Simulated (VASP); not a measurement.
C at a quarter monolayer on a four-layer 2×2 slab of Ru (hcp) (0 0 0 1), all atoms relaxed. Calculation: PBE GGA, VASP's PBE PAW potentials (set 64) (plane waves; VASP 6.6.1). Numerical set-up: PREC = Normal, EDIFF = 1E-5, 400 eV cut-off, 6×6×1 Γ-centred mesh, first-order Methfessel-Paxton smearing of 0.10 eV, potentials Ru C.

| starting site | energy above the best site (eV) | Ru neighbours at the end | shortest bond to Ru (Å) | height above the top layer (Å) | change of the top face's work function (eV) |
|---|---|---|---|---|---|
| ontop | ? | ? | ? | ? | ? |
| bridge | 0.00 | 3 | 1.93 | 1.04 | +0.41 |

Some entries are withheld; supply them.

- ontop, energy above the best site (eV): 2.22
- ontop, Ru neighbours at the end: 1
- ontop, shortest bond to Ru (Å): 1.70
- ontop, height above the top layer (Å): 1.96
- ontop, change of the top face's work function (eV): +0.94

The ontop start kept its threefold symmetry, which holds C directly above a Ru atom, so it isn't shown to be a stable site. The bridge start slid into a threefold hollow, and the best site is the lower of these two only.

Runs of the series that failed, ran out of time, didn't relax or are held back are left out.
